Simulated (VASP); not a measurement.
Given:

```xyz
2
Lattice="0.0000 2.9440 2.9440 2.9440 0.0000 2.9440 2.9440 2.9440 0.0000" Properties=species:S:1:pos:R:3 pbc="T T T"
Hg     0.0000     0.0000     0.0000
S      1.4970     1.4720     1.4720
```

Level of theory: PBEsol GGA, VASP's PBE PAW potentials (set 64) (plane waves; VASP). Numerical set-up: 480 eV cut-off, 10×10×10 Γ-centred mesh, first-order Methfessel-Paxton smearing of 0.10 eV, potentials Hg S.

Problem. Which forces act on the atoms, in eV/Å?

Solution. 
```json
[
 {"atom": "Hg1", "Fx": "0.074", "Fy": "0.000", "Fz": "0.000"},
 {"atom": "S2", "Fx": "-0.074", "Fy": "0.000", "Fz": "0.000"}
]
```

Problem. Give the stress tensor in GPa (positive for a compressed cell).

Solution. 
```
-0.01   0.00   0.00
 0.00   0.01  -0.37
 0.00  -0.37   0.01
```
The pressure is its mean diagonal, 0.00 GPa.

The compound is HgS in the zinc blende structure, metacinnabar; cinnabar is the stable form. This cell was strained or had an atom moved on purpose.
